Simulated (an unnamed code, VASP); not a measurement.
# SnO in two plane-wave programs, part 2 of 3

One calculation is typed for both programs; each brings its own data sets and cutoff. How far apart do they land? The cell is generated by rule, not measured, and may not be a known phase. The cell is taken from a series of runs on this material, whose earlier steps may have relaxed or scaled it; both programs get it as it stands.

VASP 6.6.1 and the unnamed code.

So far: Starting point; the unnamed code: zone-centre phonons, LDA.

### 3. VASP: zone-centre phonons, LDA

Level of this step: LDA; plane waves and PAW (Sn_d, O); invented cell (VASP).

The same cell, functional (in two slightly different forms), mesh and smearing now go to VASP, with its own data sets and cutoff.

Lines of VASP's logs that name or quote its potential files are left out.

INCAR

```
SYSTEM = SnO
PREC = Accurate
ENCUT = 600
EDIFF = 1E-08
NELM = 120
ISMEAR = 1
SIGMA = 0.15
LREAL = .FALSE.
ALGO = Normal
GGA = CA
NBANDS = 26
LORBIT = 11
LWAVE = .FALSE.
LCHARG = .FALSE.
ISIF = 2
IBRION = 8
LASPH = .TRUE.
GGA_COMPAT = .FALSE.
KPAR = 2
```

POSCAR

```
SnO
1.0
    3.2544350452      0.0000000000      0.0000000000
    0.0000000000      3.2544350452      0.0000000000
    0.0000000000      0.0000000000      6.7460725570
Sn O
2 2
Direct
    0.5000000000      0.5000000000      0.5000000000
    0.0000000000      0.0000000000      0.0000000000
    0.0000000000      0.5000000000      0.8205816049
    0.5000000000      0.0000000000      0.1794183951
```

KPOINTS

```
Automatic mesh
0
Gamma
12 12 6
0 0 0
```

PAW data sets: Sn_d and O (LDA family, release 64).

Launch:

```bash
mpirun -np 2 vasp_std
```

The program printed:

```text
[banner, memory and clock lines left out]
running    2 mpi-ranks, on    1 nodes
 distrk:  each k-point on    1 cores,    2 groups
 distr:  one band on    1 cores,    1 groups

 POSCAR found type information on POSCAR SnO
 POSCAR found :  2 types and       4 ions
 LDA part: xc-table for (Slater(with rela. corr.)+CA(PZ))
 , standard interpolation
 POSCAR, INCAR and KPOINTS ok, starting setup
 FFT: planning ... GRIDC
 FFT: planning ... GRID_SOFT
 FFT: planning ... GRID
 WAVECAR not read
 entering main loop
       N       E                     dE             d eps       ncg     rms          rms(c)
DAV:   1     0.443286001360E+03    0.44329E+03   -0.22059E+04  5922   0.253E+03
DAV:   2     0.406392676706E+02   -0.40265E+03   -0.39121E+03  6100   0.581E+02
DAV:   3    -0.241489736812E+02   -0.64788E+02   -0.63703E+02  6948   0.202E+02
DAV:   4    -0.272648580463E+02   -0.31159E+01   -0.30953E+01  6744   0.470E+01
DAV:   5    -0.273552582136E+02   -0.90400E-01   -0.90299E-01  7218   0.830E+00    0.116E+01
DAV:   6    -0.241998906897E+02    0.31554E+01   -0.19756E+01  8972   0.518E+01    0.591E+00
DAV:   7    -0.239317337700E+02    0.26816E+00   -0.25163E+00  6498   0.105E+01    0.268E+00
DAV:   8    -0.238856375679E+02    0.46096E-01   -0.53566E-01  6800   0.457E+00    0.852E-01
DAV:   9    -0.238659364534E+02    0.19701E-01   -0.11052E-01  8136   0.286E+00    0.284E-01
DAV:  10    -0.238653414604E+02    0.59499E-03   -0.11993E-02  7228   0.846E-01    0.745E-02
DAV:  11    -0.238654273491E+02   -0.85889E-04   -0.10507E-03  7146   0.239E-01    0.376E-02
DAV:  12    -0.238654193353E+02    0.80138E-05   -0.17802E-04  8024   0.162E-01    0.173E-02
DAV:  13    -0.238654124630E+02    0.68724E-05   -0.48043E-05  8962   0.635E-02    0.438E-03
DAV:  14    -0.238654126113E+02   -0.14830E-06   -0.33415E-06  6780   0.126E-02    0.325E-03
DAV:  15    -0.238654124526E+02    0.15872E-06   -0.66389E-07  8390   0.730E-03    0.706E-04
DAV:  16    -0.238654124551E+02   -0.25202E-08   -0.57698E-08  6586   0.198E-03
   1 F= -.23865412E+02 E0= -.23865345E+02  d E =-.203219E-03
 Linear response reoptimize wavefunctions to high precision
DAV:   1    -0.238654124526E+02    0.24738E-08   -0.27776E-08  6864   0.121E-03
DAV:   2    -0.238654124528E+02   -0.23829E-09   -0.23122E-09  3326   0.328E-04
DAV:   3    -0.238654124528E+02   -0.18190E-11   -0.27189E-10  3142   0.149E-04
 Linear response DOF=           7
 Linear response progress:
  Degree of freedom:   1/  7
       N       E                     dE             d eps       ncg     rms          rms(c)
RMM:   1    -0.210439615298E+00   -0.21044E+00    0.37907E-01 17257   0.764E+00
RMM:   2    -0.215611311091E+00   -0.51717E-02   -0.15098E-02 23566   0.685E-01    0.480E-02
RMM:   3    -0.215499285622E+00    0.11203E-03   -0.11221E-03 24973   0.176E-01    0.223E-02
RMM:   4    -0.215257128208E+00    0.24216E-03   -0.93100E-05 26057   0.550E-02    0.892E-03
RMM:   5    -0.215202289106E+00    0.54839E-04   -0.97532E-06 26727   0.167E-02    0.393E-03
RMM:   6    -0.215194978577E+00    0.73105E-05   -0.14423E-06 27337   0.618E-03    0.115E-03
RMM:   7    -0.215205310703E+00   -0.10332E-04   -0.33446E-07 27258   0.231E-03    0.341E-04
RMM:   8    -0.215203561065E+00    0.17496E-05   -0.31225E-08 27004   0.107E-03    0.468E-05
RMM:   9    -0.215203583031E+00   -0.21966E-07    0.50911E-08 27693   0.504E-04    0.324E-05
RMM:  10    -0.215204169871E+00   -0.58684E-06    0.14563E-08 27525   0.267E-04    0.234E-05
RMM:  11    -0.215204184190E+00   -0.14319E-07    0.98741E-09 28651   0.158E-04    0.462E-06
RMM:  12    -0.215204222504E+00   -0.38314E-07    0.66646E-09 26875   0.102E-04    0.351E-06
RMM:  13    -0.215204290233E+00   -0.67729E-07    0.53688E-09 26923   0.741E-05    0.245E-06
RMM:  14    -0.215204263815E+00    0.26418E-07    0.62145E-09 24737   0.546E-05    0.204E-06
RMM:  15    -0.215204311282E+00   -0.47467E-07    0.30467E-09 23672   0.444E-05    0.709E-07
RMM:  16    -0.215204287772E+00    0.23509E-07    0.43578E-09 22653   0.368E-05    0.110E-06
RMM:  17    -0.215204288468E+00   -0.69586E-09    0.17398E-10 18895   0.319E-05    0.127E-06
 first order change of Fermi-energy   0.13671E-04
 force on displaced ion       1 direction 1 :  -0.226   0.000   0.000
 Linear response progress:
  Degree of freedom:   2/  7
       N       E                     dE             d eps       ncg     rms          rms(c)
RMM:   1    -0.232264752723E+00   -0.23226E+00    0.57676E-01 12900   0.785E+00
RMM:   2    -0.238580903195E+00   -0.63162E-02   -0.14839E-02 17442   0.707E-01    0.659E-02
RMM:   3    -0.238591470673E+00   -0.10567E-04   -0.14785E-03 18628   0.221E-01    0.560E-02
RMM:   4    -0.238502672750E+00    0.88798E-04   -0.16524E-04 19397   0.836E-02    0.224E-02
RMM:   5    -0.238440897027E+00    0.61776E-04   -0.23341E-05 19633   0.318E-02    0.904E-03
RMM:   6    -0.238439477882E+00    0.14191E-05   -0.46361E-06 19971   0.126E-02    0.290E-03
RMM:   7    -0.238453207599E+00   -0.13730E-04   -0.73450E-07 19894   0.399E-03    0.754E-04
RMM:   8    -0.238452909293E+00    0.29831E-06   -0.20428E-07 19741   0.155E-03    0.217E-04
RMM:   9    -0.238454393538E+00   -0.14842E-05   -0.62082E-08 20217   0.659E-04    0.751E-05
RMM:  10    -0.238455107324E+00   -0.71379E-06    0.29904E-08 20615   0.292E-04    0.351E-05
[...]
RMM:  14    -0.211306078757E+00    0.67029E-08   -0.50800E-08 23880   0.637E-05    0.561E-07
 first order change of Fermi-energy  -0.97819E-05
 force on displaced ion       2 direction 1 : -13.969   0.000  -0.001
 Linear response progress:
  Degree of freedom:   4/  7
       N       E                     dE             d eps       ncg     rms          rms(c)
RMM:   1    -0.228111240204E+00   -0.22811E+00    0.20438E+00 13680   0.149E+01
RMM:   2    -0.234757166461E+00   -0.66459E-02   -0.21006E-02 17241   0.101E+00    0.156E-01
RMM:   3    -0.234285474720E+00    0.47169E-03   -0.27384E-03 18442   0.328E-01    0.712E-02
RMM:   4    -0.234036568968E+00    0.24891E-03   -0.26047E-04 18879   0.952E-02    0.549E-02
RMM:   5    -0.233805678764E+00    0.23089E-03   -0.11241E-04 19042   0.622E-02    0.155E-02
RMM:   6    -0.233807881800E+00   -0.22030E-05   -0.92163E-06 20065   0.187E-02    0.518E-03
RMM:   7    -0.233825024247E+00   -0.17142E-04   -0.29181E-06 20651   0.615E-03    0.291E-03
RMM:   8    -0.233838864927E+00   -0.13841E-04   -0.65805E-07 20154   0.265E-03    0.298E-04
RMM:   9    -0.233837790388E+00    0.10745E-05   -0.10397E-06 20289   0.123E-03    0.208E-04
RMM:  10    -0.233838321359E+00   -0.53097E-06   -0.94777E-07 20093   0.623E-04    0.567E-05
RMM:  11    -0.233838540570E+00   -0.21921E-06   -0.72302E-07 21080   0.380E-04    0.440E-05
RMM:  12    -0.233838579132E+00   -0.38561E-07   -0.52697E-07 20430   0.263E-04    0.317E-05
RMM:  13    -0.233838628643E+00   -0.49511E-07   -0.37906E-07 20744   0.190E-04    0.115E-05
RMM:  14    -0.233838605596E+00    0.23047E-07   -0.25673E-07 19510   0.141E-04    0.178E-05
RMM:  15    -0.233838627554E+00   -0.21958E-07   -0.18589E-07 19391   0.110E-04    0.121E-05
RMM:  16    -0.233838648862E+00   -0.21308E-07   -0.14420E-07 20040   0.886E-05    0.437E-06
RMM:  17    -0.233838661183E+00   -0.12321E-07   -0.93604E-08 19740   0.718E-05    0.133E-06
RMM:  18    -0.233838668379E+00   -0.71967E-08   -0.79049E-08 19092   0.601E-05    0.159E-07
 first order change of Fermi-energy   0.51205E-03
 force on displaced ion       2 direction 3 :   0.000   0.000 -20.536
 Linear response progress:
  Degree of freedom:   5/  7
       N       E                     dE             d eps       ncg     rms          rms(c)
RMM:   1    -0.364360116442E+00   -0.36436E+00    0.25162E-01 26474   0.284E+00
RMM:   2    -0.356508527814E+00    0.78516E-02   -0.10782E-02 21789   0.611E-01    0.111E-01
RMM:   3    -0.357550019527E+00   -0.10415E-02   -0.91202E-04 25015   0.169E-01    0.640E-02
RMM:   4    -0.358827245375E+00   -0.12772E-02   -0.26718E-04 24348   0.882E-02    0.106E-02
RMM:   5    -0.358787326294E+00    0.39919E-04   -0.98448E-06 25644   0.189E-02    0.236E-03
RMM:   6    -0.358780249212E+00    0.70771E-05   -0.84529E-07 26494   0.509E-03    0.114E-03
RMM:   7    -0.358782587042E+00   -0.23378E-05   -0.94462E-08 26122   0.155E-03    0.462E-04
RMM:   8    -0.358783560870E+00   -0.97383E-06   -0.18651E-08 26143   0.589E-04    0.114E-04
RMM:   9    -0.358783464139E+00    0.96731E-07   -0.36311E-09 26588   0.209E-04    0.465E-05
RMM:  10    -0.358783493586E+00   -0.29446E-07    0.13145E-08 26636   0.875E-05    0.263E-05
RMM:  11    -0.358783542687E+00   -0.49101E-07   -0.60150E-09 26960   0.524E-05    0.461E-06
RMM:  12    -0.358783563412E+00   -0.20725E-07   -0.64176E-09 26873   0.351E-05    0.164E-06
RMM:  13    -0.358783560839E+00    0.25729E-08   -0.58332E-09 23776   0.296E-05    0.315E-07
 first order change of Fermi-energy  -0.68500E-04
 force on displaced ion       3 direction 1 :  -0.007   0.000  -0.001
 Linear response progress:
  Degree of freedom:   6/  7
       N       E                     dE             d eps       ncg     rms          rms(c)
RMM:   1    -0.368824978589E+00   -0.36882E+00    0.29917E-01 27285   0.340E+00
RMM:   2    -0.352130424040E+00    0.16695E-01   -0.93348E-03 21651   0.982E-01    0.162E-01
RMM:   3    -0.353986749015E+00   -0.18563E-02   -0.17556E-03 24661   0.252E-01    0.833E-02
RMM:   4    -0.355236002628E+00   -0.12493E-02   -0.50344E-04 24134   0.124E-01    0.169E-02
RMM:   5    -0.355219172730E+00    0.16830E-04   -0.17032E-05 26200   0.252E-02    0.440E-03
RMM:   6    -0.355176042453E+00    0.43130E-04   -0.24026E-06 26203   0.772E-03    0.171E-03
RMM:   7    -0.355177512225E+00   -0.14698E-05   -0.17631E-07 26565   0.213E-03    0.558E-04
RMM:   8    -0.355176096095E+00    0.14161E-05   -0.59852E-08 26838   0.828E-04    0.162E-04
RMM:   9    -0.355176239134E+00   -0.14304E-06   -0.18701E-08 26435   0.311E-04    0.804E-05
RMM:  10    -0.355176758204E+00   -0.51907E-06   -0.16060E-08 26323   0.127E-04    0.110E-05
RMM:  11    -0.355176671321E+00    0.86883E-07   -0.25053E-08 27724   0.677E-05    0.400E-06
RMM:  12    -0.355176668380E+00    0.29409E-08   -0.43098E-08 27148   0.462E-05    0.187E-06
 first order change of Fermi-energy   0.83781E-04
 force on displaced ion       3 direction 2 :   0.000 -13.293   0.001
 Linear response progress:
  Degree of freedom:   7/  7
       N       E                     dE             d eps       ncg     rms          rms(c)
RMM:   1    -0.382940708014E+00   -0.38294E+00    0.35942E-01 19947   0.363E+00
RMM:   2    -0.371757359635E+00    0.11183E-01   -0.14718E-02 17104   0.931E-01    0.181E-01
RMM:   3    -0.373029607824E+00   -0.12722E-02   -0.19696E-03 17331   0.248E-01    0.917E-02
RMM:   4    -0.373505043019E+00   -0.47544E-03   -0.29749E-04 17943   0.100E-01    0.543E-02
RMM:   5    -0.374187675535E+00   -0.68263E-03   -0.11855E-04 18031   0.595E-02    0.129E-02
RMM:   6    -0.374229360518E+00   -0.41685E-04   -0.74827E-06 18891   0.172E-02    0.654E-03
RMM:   7    -0.374215499565E+00    0.13861E-04   -0.87937E-07 18218   0.651E-03    0.160E-03
RMM:   8    -0.374209245442E+00    0.62541E-05   -0.11644E-07 19425   0.203E-03    0.910E-04
RMM:   9    -0.374211664645E+00   -0.24192E-05   -0.23236E-08 18260   0.991E-04    0.131E-04
RMM:  10    -0.374212018358E+00   -0.35371E-06   -0.25473E-08 19501   0.351E-04    0.870E-05
RMM:  11    -0.374212672062E+00   -0.65370E-06   -0.13687E-09 18706   0.134E-04    0.273E-05
RMM:  12    -0.374212744762E+00   -0.72700E-07    0.55712E-09 20195   0.665E-05    0.123E-05
RMM:  13    -0.374212766040E+00   -0.21278E-07    0.31983E-09 19599   0.428E-05    0.115E-06
RMM:  14    -0.374212766569E+00   -0.52960E-09   -0.12056E-08 20430   0.341E-05    0.820E-07
 first order change of Fermi-energy   0.33943E+00
 force on displaced ion       3 direction 3 :   0.000   0.000  -6.589
 Linear response finished
```

(Continued in part 3 of 3.)

[Lines on the potential files, build, host, timing and source positions are cut from VASP's logs without a mark.]

[Logs are printed without paths, hosts, clocks, repeated set-up lines and the standing remarks that a program may print on its own settings, such as how far it seeks lower states.]

[Hosts, paths, dates, database ids (printed as entryN), source tags and the programs' standing remarks are cut or masked in the printed files.]
